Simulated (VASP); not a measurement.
Here is a VASP 6.6.1 calculation.

INCAR

```
SYSTEM = Si4Br
  ALGO = Normal
  DIPOL = 0.5 0.5 0.500
  EDIFF = 1E-7
  ENCUT = 520
  GGA = PE
  IDIPOL = 3
  ISIF = 2
  ISMEAR = 0
  KPAR = 4
  LASPH = .TRUE.
  LCHARG = .TRUE.
  LDIPOL = .TRUE.
  LREAL = .FALSE.
  LVACPOTAV = .TRUE.
  LVHAR = .TRUE.
  LWAVE = .FALSE.
  NELM = 100
  PREC = Accurate
  SIGMA = 0.03
```

File KPOINTS:

```
k-points
0
G
  8 8 1
  0 0 0
```

File POSCAR:

```
Si4Br                                   
1.0
    3.8668983000      0.0000000000      0.0000000000
   -1.9334491000      3.3488322000      0.0000000000
    0.0000000000      0.0000000000     36.7612019600
  Si              Br            
     8     2
Direct
     0.0000000000000000    0.0000000000000000    0.3609943521759799
     0.6666669999999968    0.3333330000000032    0.3819058623577271
     0.6666669999999968    0.3333330000000032    0.4463547527854537
     0.3333330000000032    0.6666669999999968    0.4678197154096752
     0.3333330000000032    0.6666669999999968    0.5321830145903232
     0.0000000000000000    0.0000000000000000    0.5536479872145458
     0.0000000000000000    1.0000000000000000    0.6180941376422727
     0.6666669999999968    0.3333330000000032    0.6390056478240204
     0.6666669999999968    0.3333330000000032    0.7000148298113493
     0.0000000000000000    0.0000000000000000    0.2999851701886507
```

Potentials or basis: VASP PAW PBE potentials, release 64 (Si, Br).

Launch:

```sh
$ cat potpaw_PBE.64/Si/POTCAR potpaw_PBE.64/Br/POTCAR > POTCAR
$ mpirun -np 4 vasp_std > vasp.out
```

What does it give for the ionisation potential of the upper face?

5.35 eV.

Predict the band gap on the k mesh.

0.84 eV, indirect (least direct gap 1.48 eV).

Forces on the atoms (eV/Å):
```
Si   0.000  0.000 -0.007
Si   0.000  0.000 -0.001
Si   0.000  0.000  0.005
Si   0.000  0.000  0.002
Si   0.000  0.000 -0.002
Si   0.000  0.000 -0.005
Si   0.000  0.000  0.001
Si   0.000  0.000  0.007
Br   0.000  0.000  0.001
Br   0.000  0.000 -0.001
```

Expect the measured gap to be larger: semilocal functionals such as PBE lack the derivative discontinuity.

The VASP run behind this needed 1.8 min (wall time) on 4 MPI ranks of Intel Xeon Platinum 8488C (Sapphire Rapids). The host was shared, so the time is rough.
